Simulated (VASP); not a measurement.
HgF (space group I4/mmm): computed properties

These are PBEsol GGA, VASP's PBE PAW potentials (set 64) (plane waves; VASP) values and carry that method's errors.

For HgF, the space group comes out as I4/mmm (139), the cell is a = b = 3.6471 Å, c = 10.9796 Å, α = β = γ = 90.00° and the volume per atom is 18.26 Å³/atom. The band gap (over mesh and band path) comes out as 1.44 eV and the smallest direct gap (over mesh and band path) is 2.45 eV. The density is 9.99 g/cm³.

```cif
data_F4Hg4
_chemical_formula_sum 'Hg4 F4'
_space_group_name_H-M_alt 'I4/mmm'
_space_group_IT_number 139
_space_group_name_Hall '-I 4 2'
_cell_length_a 3.64707
_cell_length_b 3.64707
_cell_length_c 10.97956
_cell_angle_alpha 90.000
_cell_angle_beta 90.000
_cell_angle_gamma 90.000
loop_
_atom_site_label
_atom_site_type_symbol
_atom_site_symmetry_multiplicity
_atom_site_Wyckoff_symbol
_atom_site_fract_x
_atom_site_fract_y
_atom_site_fract_z
_atom_site_occupancy
Hg1 Hg 4 e 0.00000 0.00000 0.11572 1
F1 F 4 e 0.00000 0.00000 0.31234 1
```
(The calculation used a cell of 4 atoms; values per cell refer to that cell.)

Unless said otherwise, spin-orbit coupling is left out, though it shifts the bands of the heavy elements here.

The structure comes from a computed database's HgF entry (I4/mmm); how it stands against other phases isn't given here. It was relaxed first. Symmetry was kept, so distortions that lower it aren't found.
